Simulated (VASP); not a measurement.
# WCl in VASP: relaxation of the atoms with r2SCAN

Aim: the relaxation of the atoms of WCl with r2SCAN.

Everything below comes from runs of VASP 6.6.1. Logs are shortened: lines on timing, memory, paths and dates and some standing lists are left out, and cuts for length are marked.

## (1) The cell of the first run

The typed cell holds 2 atoms: a = 3.583 Å, b = 3.583 Å, c = 3.506 Å, α = 90.00°, β = 90.00°, γ = 120.00°.

## (2) Relaxation of the atoms, r2SCAN

Input file POSCAR:

```
WCl
1.0
    3.5828107000      0.0000000000      0.0000000000
   -1.7914053500      3.1028079100      0.0000000000
    0.0000000000      0.0000000000      3.5061622400
W Cl
1 1
Direct
    0.0000000000      0.0000000000      0.0000000000
    0.6667000000      0.3333000000      0.5000000000
```

Input file INCAR.step1:

```
SYSTEM = WCl
PREC = Accurate
ENCUT = 520
ISMEAR = -1
SIGMA = 0.1
LREAL = .FALSE.
LASPH = .TRUE.
NELM = 100
GGA = PE
ALGO = Normal
EDIFF = 1E-4
LWAVE = .TRUE.
LCHARG = .FALSE.
```

Input file INCAR.step2:

```
SYSTEM = WCl
PREC = Accurate
ENCUT = 520
EDIFF = 1E-7
ISMEAR = -1
SIGMA = 0.1
LREAL = .FALSE.
LASPH = .TRUE.
NELM = 100
ALGO = Normal
ISIF = 2
LWAVE = .FALSE.
LCHARG = .FALSE.
METAGGA = R2SCAN
LMIXTAU = .TRUE.
IBRION = 2
NSW = 100
EDIFFG = -0.03
ISTART = 1
```

Input file KPOINTS:

```
Automatic mesh
0
G
  11 11 10
  0 0 0
```

Potentials or basis: VASP PAW PBE potentials, release 64 (W_sv, Cl).

On the command line:

```bash
$ cat potpaw_PBE.64/W_sv/POTCAR potpaw_PBE.64/Cl/POTCAR > POTCAR
$ cp INCAR.step1 INCAR
$ mpirun -np 1 vasp_std > vasp.out
$ cp INCAR.step2 INCAR
$ mpirun -np 1 vasp_std > vasp.out
```

OUTCAR:

```text
SYSTEM = WCl
   PREC = Accurate
   ENCUT = 520
   EDIFF = 1E-7
   ISMEAR = -1
   LREAL = .FALSE.
   LASPH = .TRUE.
   NELM = 100
   ISIF = 2
   METAGGA = R2SCAN
   IBRION = 2
   NSW = 100
   EDIFFG = -0.03
   ISTART = 1

 ion  position               nearest neighbor table
   1  0.000  0.000  0.000-   2 2.71   2 2.71   2 2.71   2 2.71   2 2.71   2 2.71
   2  0.667  0.333  0.500-   1 2.71   1 2.71   1 2.71   1 2.71   1 2.71   1 2.71

  LATTYP: Found a hexagonal cell.
 ALAT       =     3.5828107000
 C/A-ratio  =     0.9786066118

  Lattice vectors:

 A1 = (   3.5828107000,   0.0000000000,   0.0000000000)
 A2 = (  -1.7914053500,   3.1028079100,   0.0000000000)
 A3 = (   0.0000000000,   0.0000000000,   3.5061622400)

Analysis of symmetry for initial positions (statically):
=====================================================================
 Subroutine PRICEL returns:
 Original cell was already a primitive cell.

 Routine SETGRP: Setting up the symmetry group for a
 hexagonal supercell.

 Subroutine GETGRP returns: Found  4 space group operations
 (whereof  4 operations were pure point group operations)
 out of a pool of 24 trial point group operations.

The static configuration has the point symmetry C_2v.

Analysis of symmetry for dynamics (positions and initial velocities):
=====================================================================
 Subroutine PRICEL returns:
 Original cell was already a primitive cell.

 Routine SETGRP: Setting up the symmetry group for a
 hexagonal supercell.

 Subroutine GETGRP returns: Found  4 space group operations
 (whereof  4 operations were pure point group operations)
 out of a pool of 24 trial point group operations.

The dynamic configuration has the point symmetry C_2v.

 Subroutine INISYM returns: Found  4 space group operations
 (whereof  4 operations are pure point group operations),
 and found     1 'primitive' translations

----------------------------------------------------------------------------------------

                                     Primitive cell

  volume of cell :      38.9772

  direct lattice vectors                    reciprocal lattice vectors
     3.582810700  0.000000000  0.000000000     0.279110476  0.161144362  0.000000000
    -1.791405350  3.102807910  0.000000000     0.000000000  0.322288723  0.000000000
     0.000000000  0.000000000  3.506162240     0.000000000  0.000000000  0.285212130

  length of vectors
     3.582810700  3.582813148  3.506162240     0.322288944  0.322288723  0.285212130
[... 87 lines left out ...]
   ISIF   =      2    stress and relaxation
   ISYM   =      2    0-nonsym 1-usesym 2-fastsym
   POTIM  = 0.5000    time-step for ionic-motion
   TEBEG  =    0.0;   TEEND  =   0.0 temperature during run
   PSTRESS=    0.0 pullay stress
   NELECT =      21.0000    total number of electrons
   NUPDOWN=      -1.0000    fix difference up-down
   EMIN   =  10.00;   EMAX   =-10.00  energy-range for DOS
   EFERMI =   0.00;   METHOD = LEGACY
   ISMEAR =    -1;   SIGMA  =   0.10  broadening in eV -4-tet -1-fermi 0-gaus
   EFERMI_NEDOS =   21; number of points for ismear=-14 and -15
   IALGO  =     38    algorithm
   IMIX   =      4    mixing-type and parameters
     AMIX     =   0.40;   BMIX     =  1.00
     AMIX_MAG =   1.60;   BMIX_MAG =  1.00
  volume/ion in A,a.u.               =      19.49       131.52
  Fermi-wavevector in a.u.,A,eV,Ry     =   1.332123  2.517348 24.144243  1.774552
  Thomas-Fermi vector in A             =   2.461082
   LORBIT       =      0    0 simple, 1 ext, 2 COOP (PROOUT), +10 PAW based schemes
   METAGGA = R2SCAN    functional components
   LHFCALC =     F    Hartree Fock is set to
   AEXX    =    0.0000 exact exchange contribution
   IVDW    =     0    specifies the selected vdW correction
   LEPSILON=     F    determine dielectric tensor
   LRPA    =     F    only Hartree local field effects (RPA)
 conjugate gradient relaxation of ions
 non-spin polarized calculation
  energy-cutoff  :      520.00
  volume of cell :       38.98
 maximum number of plane-waves:      1077
   NGX = 13   NGY = 13   NGZ = 13

 number of electron      21.0000000 magnetization

 Free energy of the ion-electron system (eV)
  ---------------------------------------------------
  ext. energy  EPLUGINS =         0.00000000
  ---------------------------------------------------
  free energy    TOTEN  =       -53.32210963 eV

  energy without entropy =      -53.20168055  energy(sigma->0) =      -53.26189509

 E-fermi :   8.1668     XC(G=0): -11.9429

 val. band max:        8.1662696896   @ k =  -0.2727   0.2727   0.1000
 cond. band min:       8.1730798985   @ k =   0.1818   0.1818   0.2000
 fundamental gap:      0.0068102090
 Fermi energy:         8.1667872509

 k-point     1 :       0.0000    0.0000    0.0000
  band No.  band energies     occupation
      1     -68.5786      2.00000
      2     -32.1923      2.00000
      3     -32.0716      2.00000
      4     -32.0714      2.00000
      5     -11.9030      2.00000
      6       1.4981      2.00000
      7       1.4981      2.00000
      8       1.6159      2.00000
      9       4.5205      2.00000
     10       6.3671      2.00000
     11       8.3558      0.26241
     12       8.3563      0.26123
     13       8.4044      0.17002
     14       8.4052      0.16884
[... 377 lines left out ...]
      1     -68.5756      2.00000
      2     -32.1809      2.00000
      3     -32.1602      2.00000
      4     -32.0980      2.00000
      5     -11.2238      2.00000
      6      -1.1672      2.00000
      7       1.0778      2.00000
      8       1.2762      2.00000
      9       5.3103      2.00000
     10       7.6283      1.99087
     11       8.3681      0.23562
     12       8.7381      0.00659
     13       9.5049      0.00000
     14      10.7875      0.00000

 [... further k-points ...]
[... 5 lines left out ...]
  --------------------------------------------------------------------------------------
  -------------------------------------------------------------------------------------
  Total       -5.2542408     -5.2533208     -2.8870606      0.0008051      0.0000000      0.0000000
  in kB     -215.9781405   -215.9403197   -118.6740366      0.0330946      0.0000000      0.0000000
  external PRESSURE =    -183.5308323 kB  Pullay stress =       0.0000000 kB

 VOLUME and BASIS-vectors are now :
 -----------------------------------------------------------------------------
  energy-cutoff  :      520.00
  volume of cell :       38.98
      direct lattice vectors                 reciprocal lattice vectors
     3.582810700  0.000000000  0.000000000     0.279110476  0.161144362  0.000000000
    -1.791405350  3.102807910  0.000000000     0.000000000  0.322288723  0.000000000
     0.000000000  0.000000000  3.506162240     0.000000000  0.000000000  0.285212130

 POSITION                                       TOTAL-FORCE (eV/Angst)
 -----------------------------------------------------------------------------------
      0.00000      0.00000      0.00000        -0.001111      0.000642      0.000000
      1.79158      1.03417      1.75308         0.001111     -0.000642      0.000000
 -----------------------------------------------------------------------------------
    total drift:                               -0.000006     -0.000015      0.000000

  FREE ENERGIE OF THE ION-ELECTRON SYSTEM (eV)
  ---------------------------------------------------
  free  energy   TOTEN  =       -53.3221096270 eV

  energy  without entropy=      -53.2016805460  energy(sigma->0) =      -53.26189509

 reached required accuracy - stopping structural energy minimisation
```

It took 4.8 min on 1 thread of AMD EPYC 9R45 (Zen 5), shared host; peak memory 0.23 GiB.

What came out:

- Free energy: -53.3221 eV
- Pressure after relaxing: -18.4 GPa
- Band gap on the k mesh: zero (an odd number of electrons rules out a gap without spin polarisation)

Final structure:
```
CELL_PARAMETERS angstrom
3.58281 0.00000 0.00000
-1.79141 3.10281 0.00000
0.00000 0.00000 3.50616
ATOMIC_POSITIONS crystal
W 0.00000 0.00000 0.00000
Cl 0.66670 0.33330 0.50000
```

Caveat: the highest band is partly filled, so the run has too few bands; the PAW data sets were made with another functional, which shifts forces and pressure a little; spin-orbit coupling is left out, which moves the levels of the heavy elements; an odd number of electrons without spin polarisation forces a metal; a magnetic or distorted state may lie lower.
